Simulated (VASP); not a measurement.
VASP runs on Dy₂S₃ (a trial cell in the A-La2O3 structure, space group P-3m1) share one base input (PBE GGA, plane waves, VASP's PBE PAW potentials (set 64)) and change the settings named in each case.

### INCAR
```
SYSTEM = Dy2S3
PREC = Accurate; ENCUT = 400; LREAL = .FALSE.
LASPH = .TRUE.
EDIFF = 1E-6; NELM = 100; ALGO = Normal
LMAXMIX = 6
ISMEAR = 0; SIGMA = 0.05
GGA = PE
ISIF = 2
LWAVE = .FALSE.; LCHARG = .FALSE.
```

File POSCAR:
```
Dy2S3
1
    4.4009000000     0.0000000000     0.0000000000
   -2.2004500000     3.8112910000     0.0000000000
    0.0000000000     0.0000000000     6.8572680000
Dy S
2 3
Direct
  0.3333330000   0.6666670000   0.2467000000
  0.6666670000   0.3333330000   0.7533000000
  0.0000000000   0.0000000000   0.0000000000
  0.3333330000   0.6666670000   0.6470000000
  0.6666670000   0.3333330000   0.3530000000
```

### KPOINTS
```
K-points
0
Gamma
  5 5 3
0 0 0
```

POTCAR, in this order: Dy_3 S (PBE.64 set). Program: vasp_std.

```csv
change,electronic steps
base run,14
NBANDS = 19,14
NBANDS = 20,14
NBANDS = 26,14
NBANDS = 44,14
```
 The 4f electrons are frozen in the core of the lanthanide potential, so 4f levels, which can set the real gap, and their magnetism are missing.

The structure was generated: Dy2S3 was put into the A-La2O3 type (P-3m1), which need not be its known phase. The cell was not relaxed at this level.
